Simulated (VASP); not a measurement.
Level of theory: LDA (Ceperley-Alder, Perdew-Zunger), VASP's LDA PAW potentials (set 64) (plane waves; VASP).

A VASP calculation is set up with these files.

**INCAR**
```
SYSTEM  =  C
PREC  =  Accurate; ENCUT  =  620; LREAL  =  .FALSE.
LASPH  =  .TRUE.
EDIFF  =  1E-6; NELM  =  100; ALGO  =  Normal
ISMEAR  =  0; SIGMA  =  0.05
IBRION  =  2; NSW  =  30; ISIF  =  3
EDIFFG  =  -0.01
LWAVE  =  .FALSE.; LCHARG  =  .FALSE.
LATTICE_CONSTRAINTS  =  .FALSE. .FALSE. .TRUE.
```

### KPOINTS
```
Automatic mesh
0
Gamma
6 9 9
0 0 0
```

**POSCAR**
```
C
1.0
  3.6061994399   0.0000000000   0.0000000000
  0.0000000000   2.5004460483   0.0000000000
  0.0000000000   0.0000000000   2.4804424799
C
4
Cart
  0.0000000000   0.0000000000   0.0000000000
  0.9015498600   0.0000000000   1.2402212400
  1.8030997200   1.2502230242   1.2402212400
  2.7046495799   1.2502230242   0.0000000000
```

POTCAR, in this order: C (LDA.64 set). Program: vasp_std.

Output of the run:

File OSZICAR:
```
       N       E                     dE             d eps       ncg     rms          rms(c)
DAV:   1     0.345717503669E+02    0.34572E+02   -0.98127E+03  2400   0.151E+03
DAV:   2    -0.395099329639E+02   -0.74082E+02   -0.68659E+02  3468   0.229E+02
DAV:   3    -0.421139929224E+02   -0.26041E+01   -0.25881E+01  3104   0.410E+01
DAV:   4    -0.421376417553E+02   -0.23649E-01   -0.23616E-01  3000   0.442E+00
DAV:   5    -0.421380327575E+02   -0.39100E-03   -0.39087E-03  3040   0.528E-01    0.815E+00
DAV:   6    -0.409063624491E+02    0.12317E+01   -0.86256E-01  2620   0.731E+00    0.473E+00
DAV:   7    -0.404769241173E+02    0.42944E+00   -0.97628E-01  2720   0.787E+00    0.103E+00
DAV:   8    -0.404761535419E+02    0.77058E-03   -0.17307E-02  2988   0.116E+00    0.447E-02
DAV:   9    -0.404761376957E+02    0.15846E-04   -0.22260E-04  2812   0.134E-01    0.242E-02
DAV:  10    -0.404761421766E+02   -0.44808E-05   -0.72076E-06  2988   0.241E-02    0.386E-03
DAV:  11    -0.404761417771E+02    0.39952E-06   -0.98095E-07  2056   0.841E-03
   1 F= -.40476142E+02 E0= -.40476142E+02  d E =-.404761E+02
       N       E                     dE             d eps       ncg     rms          rms(c)
DAV:   1    -0.404797212655E+02   -0.35791E-02   -0.32914E-01  2832   0.561E+00    0.368E-01
DAV:   2    -0.404771904916E+02    0.25308E-02   -0.92398E-03  2908   0.923E-01    0.229E-01
DAV:   3    -0.404757405693E+02    0.14499E-02   -0.29377E-03  2916   0.534E-01    0.219E-02
DAV:   4    -0.404757519960E+02   -0.11427E-04   -0.21273E-04  2836   0.130E-01    0.186E-02
DAV:   5    -0.404757484420E+02    0.35541E-05   -0.61316E-06  2884   0.238E-02    0.199E-03
DAV:   6    -0.404757484455E+02   -0.35498E-08   -0.34230E-07  1688   0.557E-03
   2 F= -.40475748E+02 E0= -.40475748E+02  d E =0.393332E-03
       N       E                     dE             d eps       ncg     rms          rms(c)
DAV:   1    -0.404793383360E+02   -0.35899E-02   -0.90364E-02  2832   0.295E+00    0.193E-01
DAV:   2    -0.404786477432E+02    0.69059E-03   -0.24979E-03  2884   0.482E-01    0.120E-01
DAV:   3    -0.404782546775E+02    0.39307E-03   -0.79442E-04  2932   0.278E-01    0.114E-02
DAV:   4    -0.404782577038E+02   -0.30263E-05   -0.56922E-05  2820   0.674E-02    0.973E-03
DAV:   5    -0.404782567297E+02    0.97411E-06   -0.15367E-06  1912   0.124E-02
   3 F= -.40478257E+02 E0= -.40478257E+02  d E =-.211495E-02
       N       E                     dE             d eps       ncg     rms          rms(c)
DAV:   1    -0.404781267657E+02    0.13094E-03   -0.19053E-02  2568   0.132E+00    0.214E-02
DAV:   2    -0.404781415701E+02   -0.14804E-04   -0.20326E-04  3032   0.130E-01    0.143E-02
DAV:   3    -0.404781384706E+02    0.30996E-05   -0.79185E-06  2796   0.281E-02    0.197E-03
DAV:   4    -0.404781384371E+02    0.33457E-07   -0.63124E-07  1716   0.788E-03
   4 F= -.40478138E+02 E0= -.40478138E+02  d E =0.118293E-03
       N       E                     dE             d eps       ncg     rms          rms(c)
DAV:   1    -0.404782797097E+02   -0.14124E-03   -0.89952E-03  2572   0.909E-01    0.148E-02
DAV:   2    -0.404782866434E+02   -0.69336E-05   -0.95510E-05  3040   0.893E-02    0.977E-03
DAV:   3    -0.404782851831E+02    0.14602E-05   -0.36543E-06  2792   0.191E-02    0.131E-03
DAV:   4    -0.404782851714E+02    0.11747E-07   -0.28733E-07  1496   0.530E-03
   5 F= -.40478285E+02 E0= -.40478285E+02  d E =-.284417E-04
```

### OUTCAR
```
------------------------ aborting loop because EDIFF is reached ----------------------------------------
  FORCE on cell =-STRESS in cart. coord.  units (eV):
  Direction    XX          YY          ZZ          XY          YZ          ZX
  --------------------------------------------------------------------------------------
  Total       -3.0806424     -0.4933568     -0.0026793      0.0000000      0.0000000      0.0000000
  in kB     -219.5707296    -35.1636754     -0.1909661      0.0000000      0.0000000      0.0000000
  external PRESSURE =     -84.9751237 kB  Pullay stress =       0.0000000 kB
  volume of cell :       22.48
      direct lattice vectors                 reciprocal lattice vectors
     3.606199440  0.000000000  0.000000000     0.277300248  0.000000000  0.000000000
     0.000000000  2.500446048  0.000000000     0.000000000  0.399928645  0.000000000
     0.000000000  0.000000000  2.492930684     0.000000000  0.000000000  0.401134298
 POSITION                                       TOTAL-FORCE (eV/Angst)
 -----------------------------------------------------------------------------------
      3.60606      0.00000      0.00000         0.001207     -0.000000      0.000000
      0.90169      0.00000      1.24647        -0.001207     -0.000000     -0.000000
      1.80296      1.25022      1.24647         0.001207      0.000000      0.000000
      2.70479      1.25022      0.00000        -0.001207      0.000000     -0.000000
 -----------------------------------------------------------------------------------
    total drift:                               -0.000000      0.000000      0.000000
  FREE ENERGIE OF THE ION-ELECTRON SYSTEM (eV)
  ---------------------------------------------------
  free  energy   TOTEN  =       -40.4782851714 eV

  energy  without entropy=      -40.4782851714  energy(sigma->0) =      -40.47828517

 reached required accuracy - stopping structural energy minimisation
```
(Selected blocks of OUTCAR.)

### CONTCAR
```
C
   1.00000000000000
     3.6061994399000001    0.0000000000000000    0.0000000000000000
     0.0000000000000000    2.5004460483000002    0.0000000000000000
     0.0000000000000000    0.0000000000000000    2.4929306835681366
  C
     4
Direct
     0.9999600774921956    0.0000000000000000    0.0000000000000000
     0.2500399225078044    0.0000000000000000    0.5000000000000000
     0.4999600774921955    0.5000000000000000    0.5000000000000000
     0.7500399225078044    0.5000000000000000    0.0000000000000000
```

**OUTCAR**
```
 val. band max:        9.9733440290   @ k =   0.0000   0.0000   0.0000

 cond. band min:      13.8453788156   @ k =   0.0000   0.3333   0.3333


 Fermi energy:        10.1678320943

 k-point     1 :       0.0000    0.0000    0.0000
  band No.  band energies     occupation
      1     -11.5835      2.00000
      2      -3.0522      2.00000
      3      -3.0217      2.00000
      4       3.6910      2.00000
      5       3.7571      2.00000
      6       9.6384      2.00000
      7       9.9598      2.00000
      8       9.9733      2.00000
      9      14.8554      0.00000
     10      14.9806      0.00000
     11      15.3021      0.00000
     12      15.3876      0.00000

 k-point     2 :       0.1667    0.0000    0.0000
  band No.  band energies     occupation
      1     -11.3330      2.00000
      2      -5.5239      2.00000
      3      -0.3021      2.00000
      4       3.9366      2.00000
      5       4.0017      2.00000
      6       9.0338      2.00000
      7       9.0413      2.00000
      8       9.0635      2.00000
      9      14.3993      0.00000
     10      15.4296      0.00000
     11      15.9999      0.00000
     12      16.5248      0.00000

 k-point     3 :       0.3333    0.0000    0.0000
  band No.  band energies     occupation
      1     -10.5852      2.00000
      2      -7.6506      2.00000
      3       2.5088      2.00000
      4       4.6634      2.00000
      5       4.7256      2.00000
      6       7.3726      2.00000
      7       7.4192      2.00000
      8       7.4409      2.00000
      9      14.3301      0.00000
     10      15.0178      0.00000
     11      17.7546      0.00000
     12      18.7882      0.00000

 k-point     4 :       0.5000    0.0000    0.0000
  band No.  band energies     occupation
      1      -9.3505      2.00000
      2      -9.3505      2.00000
      3       5.1719      2.00000
      4       5.1719      2.00000
      5       5.8368      2.00000
      6       5.8368      2.00000
...
```

The compound is C in the diamond structure. This cell is a film held at an in-plane strain of +2 % and +0 %. Symmetry was kept, so distortions that lower it aren't found.
